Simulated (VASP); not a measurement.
# Ca2TcO4 (I4/mmm) in VASP: single point with LDA

Aim: the single point of Ca2TcO4 with LDA.

Everything below comes from runs of VASP 6.6.1. Logs are shortened: lines on timing, memory, paths and dates and some standing lists are left out, and cuts for length are marked.

## (1) The cell of the first run

Symmetry: I4/mmm, No. 139, tetragonal system. Conventional cell: a = 3.742 Å, b = 3.742 Å, c = 12.031 Å, α = 90.00°, β = 90.00°, γ = 90.00°. Ca (site symmetry 4mm) has 9 O at 2.16 to 2.66 Å within 2.9 Å. Tc (site symmetry 4/mmm) has 6 O at 1.87 to 2.04 Å within 2.5 Å. O (site symmetry mmm) has 2 Tc at 1.87 Å within 2.5 Å. O (site symmetry 4mm) has 1 Tc at 2.04 Å and 5 Ca at 2.16 to 2.66 Å and 4 O at 2.77 Å within 2.8 Å.

## (2) Single point, LDA

Contents of INCAR:

```
PREC = Accurate ; ENCUT = 520
EDIFF = 1E-7 ; ISMEAR = 0
SIGMA = 0.08 ; LREAL = False
LASPH = True ; NELM = 100
ALGO = Normal ; ISIF = 2
LWAVE = False ; LCHARG = False
GGA = CA ; NBANDS = 38
```

Contents of KPOINTS:

```
regular mesh
0
Gamma
  12 12 12
```

Contents of POSCAR:

```
Ca2TcO4
1.0
    1.8711159100     -1.8711159100      6.0152949300
   -1.8711159100      1.8711159100      6.0152949300
   -1.8711159100     -1.8711159100     -6.0152949300
Ca Tc O
2 1 4
Direct
    0.3491831937      0.3491831937      0.0000000000
    0.6508168063      0.6508168063      0.0000000000
    0.0000000000      0.0000000000      0.0000000000
    0.0000000000      0.5000000000      0.5000000000
    0.5000000000      0.0000000000      0.5000000000
    0.1699343953      0.1699343953      0.0000000000
    0.8300656047      0.8300656047      0.0000000000
```

Potentials or basis: VASP PAW LDA potentials, release 64 (Ca_sv, Tc_pv, O).

Started as:

```sh
> cat potpaw_LDA.64/Ca_sv/POTCAR potpaw_LDA.64/Tc_pv/POTCAR potpaw_LDA.64/O/POTCAR > POTCAR
> mpirun -np 1 vasp_std > vasp.out
```

OUTCAR:

```text
PREC = Accurate
   ENCUT = 520
   EDIFF = 1E-7
   ISMEAR = 0
   LREAL = False
   LASPH = True
   NELM = 100
   ISIF = 2
   GGA = CA

 ion  position               nearest neighbor table
   1  0.349  0.349  0.000-   6 2.16   3 3.21   3 3.21   3 3.21   3 3.21
   2  0.651  0.651  0.000-   7 2.16   3 3.21   3 3.21   3 3.21   3 3.21
   3  0.000  0.000  0.000-   4 1.87   5 1.87   4 1.87   5 1.87   6 2.04   7 2.04   2 3.21   2 3.21
                             1 3.21   1 3.21   2 3.21   1 3.21   2 3.21   1 3.21
   4  0.000  0.500  0.500-   3 1.87   3 1.87
   5  0.500  0.000  0.500-   3 1.87   3 1.87
   6  0.170  0.170  0.000-   3 2.04   1 2.16
   7  0.830  0.830  0.000-   3 2.04   2 2.16

  LATTYP: Found a body centered tetragonal cell.
 ALAT       =     3.7422318200
 C/A-ratio  =     3.2148168362

  Lattice vectors:

 A1 = (   1.8711159100,  -1.8711159100,   6.0152949300)
 A2 = (  -1.8711159100,   1.8711159100,   6.0152949300)
 A3 = (  -1.8711159100,  -1.8711159100,  -6.0152949300)

Analysis of symmetry for initial positions (statically):
=====================================================================
 Subroutine PRICEL returns:
 Original cell was already a primitive cell.

 Routine SETGRP: Setting up the symmetry group for a
 body centered tetragonal supercell.

 Subroutine GETGRP returns: Found 16 space group operations
 (whereof 16 operations were pure point group operations)
 out of a pool of 16 trial point group operations.

The static configuration has the point symmetry D_4h.

Analysis of symmetry for dynamics (positions and initial velocities):
=====================================================================
 Subroutine PRICEL returns:
 Original cell was already a primitive cell.

 Routine SETGRP: Setting up the symmetry group for a
 body centered tetragonal supercell.

 Subroutine GETGRP returns: Found 16 space group operations
 (whereof 16 operations were pure point group operations)
 out of a pool of 16 trial point group operations.

The dynamic configuration has the point symmetry D_4h.

 Subroutine INISYM returns: Found 16 space group operations
 (whereof 16 operations are pure point group operations),
 and found     1 'primitive' translations

----------------------------------------------------------------------------------------

                                     Primitive cell

  volume of cell :      84.2400

  direct lattice vectors                    reciprocal lattice vectors
     1.871115910 -1.871115910  6.015294930     0.000000000 -0.267220217  0.083121444
[... 99 lines left out ...]
   NSW    =      0    number of steps for IOM
   IBRION =     -1    ionic relax: 0-MD 1-quasi-New 2-CG
   NFREE  =      0    steps in history (QN), initial steepest desc. (CG)
   ISIF   =      2    stress and relaxation
   ISYM   =      2    0-nonsym 1-usesym 2-fastsym
   POTIM  = 0.5000    time-step for ionic-motion
   TEBEG  =    0.0;   TEEND  =   0.0 temperature during run
   PSTRESS=    0.0 pullay stress
   NELECT =      57.0000    total number of electrons
   NUPDOWN=      -1.0000    fix difference up-down
   EMIN   =  10.00;   EMAX   =-10.00  energy-range for DOS
   EFERMI =   0.00;   METHOD = LEGACY
   ISMEAR =     0;   SIGMA  =   0.08  broadening in eV -4-tet -1-fermi 0-gaus
   EFERMI_NEDOS =   21; number of points for ismear=-14 and -15
   IALGO  =     38    algorithm
   IMIX   =      4    mixing-type and parameters
     AMIX     =   0.40;   BMIX     =  1.00
     AMIX_MAG =   1.60;   BMIX_MAG =  1.00
  volume/ion in A,a.u.               =      12.03        81.21
  Fermi-wavevector in a.u.,A,eV,Ry     =   1.437232  2.715976 28.104699  2.065637
  Thomas-Fermi vector in A             =   2.556333
   LORBIT       =      0    0 simple, 1 ext, 2 COOP (PROOUT), +10 PAW based schemes
   GGA     = CA    functional components
   LHFCALC =     F    Hartree Fock is set to
   AEXX    =    0.0000 exact exchange contribution
   IVDW    =     0    specifies the selected vdW correction
   LEPSILON=     F    determine dielectric tensor
   LRPA    =     F    only Hartree local field effects (RPA)
 non-spin polarized calculation
 Gauss-broadening in eV      SIGMA  =   0.08
  energy-cutoff  :      520.00
  volume of cell :       84.24
 maximum number of plane-waves:      2287
 NGX is ok and might be reduce to    50
   NGX = 25   NGY = 25   NGZ = 25

 number of electron      57.0000004 magnetization

 Free energy of the ion-electron system (eV)
  ---------------------------------------------------
  ext. energy  EPLUGINS =         0.00000000
  ---------------------------------------------------
  free energy    TOTEN  =       -56.21818894 eV

  energy without entropy =      -56.20876689  energy(sigma->0) =      -56.21347792

 E-fermi :   6.3596     XC(G=0): -11.7351

 val. band max:        6.3498240441   @ k =   0.5000   0.1667   0.0833
 cond. band min:       6.3628286217   @ k =   0.3333   0.1667   0.0833
 fundamental gap:      0.0130045777
 Fermi energy:         6.3595751845

 k-point     1 :       0.0000    0.0000    0.0000
  band No.  band energies     occupation
      1     -34.2426      2.00000
      2     -34.2426      2.00000
      3     -33.8052      2.00000
      4     -33.6356      2.00000
      5     -33.5570      2.00000
      6     -15.7860      2.00000
[... 973 lines left out ...]
     37      11.6127      0.00000
     38      11.8416      0.00000

 [... further k-points ...]
[... 5 lines left out ...]
  --------------------------------------------------------------------------------------
  -------------------------------------------------------------------------------------
  Total       -0.0992525     -0.0992525      0.4601900      0.0000000     -0.0000000      0.0000000
  in kB       -1.8877025     -1.8877025      8.7524457      0.0000000     -0.0000000      0.0000000
  external PRESSURE =       1.6590136 kB  Pullay stress =       0.0000000 kB

 VOLUME and BASIS-vectors are now :
 -----------------------------------------------------------------------------
  energy-cutoff  :      520.00
  volume of cell :       84.24
      direct lattice vectors                 reciprocal lattice vectors
     1.871115910 -1.871115910  6.015294930     0.000000000 -0.267220217  0.083121444
    -1.871115910  1.871115910  6.015294930    -0.267220217  0.000000000  0.083121444
    -1.871115910 -1.871115910 -6.015294930    -0.267220217 -0.267220217  0.000000000

 POSITION                                       TOTAL-FORCE (eV/Angst)
 -----------------------------------------------------------------------------------
      0.00000      0.00000      4.20088         0.000000      0.000000      0.053092
      0.00000      0.00000      7.82971        -0.000000     -0.000000     -0.053092
      0.00000      0.00000      0.00000        -0.000000     -0.000000     -0.000000
     -1.87112      0.00000      0.00000        -0.000000     -0.000000     -0.000000
      0.00000     -1.87112      0.00000        -0.000000     -0.000000     -0.000000
      0.00000      0.00000      2.04441        -0.000000     -0.000000     -0.023444
      0.00000      0.00000      9.98618         0.000000      0.000000      0.023444
 -----------------------------------------------------------------------------------
    total drift:                                0.000000     -0.000000      0.000000

  FREE ENERGIE OF THE ION-ELECTRON SYSTEM (eV)
  ---------------------------------------------------
  free  energy   TOTEN  =       -56.2181889449 eV

  energy  without entropy=      -56.2087668875  energy(sigma->0) =      -56.21347792
```

OSZICAR:

```text
N       E                     dE             d eps       ncg     rms          rms(c)
DAV:   1     0.642137932691E+03    0.64214E+03   -0.30549E+04 12716   0.152E+03
DAV:   2    -0.140765669814E+02   -0.65621E+03   -0.63714E+03 14336   0.455E+02
DAV:   3    -0.630307270255E+02   -0.48954E+02   -0.48545E+02 16714   0.127E+02
DAV:   4    -0.646136631134E+02   -0.15829E+01   -0.15748E+01 19610   0.200E+01
DAV:   5    -0.646535889672E+02   -0.39926E-01   -0.39912E-01 17224   0.255E+00    0.325E+01
DAV:   6    -0.566217772401E+02    0.80318E+01   -0.52385E+01 14514   0.427E+01    0.936E+00
DAV:   7    -0.563458838757E+02    0.27589E+00   -0.71629E+00 14428   0.165E+01    0.968E+00
DAV:   8    -0.562412944791E+02    0.10459E+00   -0.80099E-01 15904   0.546E+00    0.216E+00
DAV:   9    -0.562196168035E+02    0.21678E-01   -0.14831E-01 18936   0.192E+00    0.594E-01
DAV:  10    -0.562180156402E+02    0.16012E-02   -0.12653E-02 15896   0.730E-01    0.218E-01
DAV:  11    -0.562182565826E+02   -0.24094E-03   -0.21700E-03 19384   0.285E-01    0.170E-01
DAV:  12    -0.562181936538E+02    0.62929E-04   -0.48888E-04 16016   0.156E-01    0.355E-02
DAV:  13    -0.562181891611E+02    0.44928E-05   -0.54555E-05 17068   0.462E-02    0.819E-03
DAV:  14    -0.562181890043E+02    0.15676E-06   -0.60488E-06 16244   0.171E-02    0.281E-03
DAV:  15    -0.562181889449E+02    0.59440E-07   -0.57994E-07 15708   0.440E-03
   1 F= -.56218189E+02 E0= -.56213478E+02  d E =-.942206E-02
```

Run time: 12 min. Hardware: 1 thread of Intel Xeon 6975P-C (Granite Rapids), shared host; peak memory 0.61 GiB.

What came out:

- Free energy: -56.2182 eV
- Pressure: 0.2 GPa
- Largest force: 0.053 eV/Å
- Band gap on the k mesh: zero (an odd number of electrons rules out a gap without spin polarisation)

Forces in eV/Å, atoms in the order of the input:
```
Ca   0.000  0.000  0.053
Ca   0.000  0.000 -0.053
Tc   0.000  0.000  0.000
O    0.000  0.000  0.000
O    0.000  0.000  0.000
O    0.000  0.000 -0.023
O    0.000  0.000  0.023
```

Caveat: an odd number of electrons without spin polarisation forces a metal; a magnetic or distorted state may lie lower.
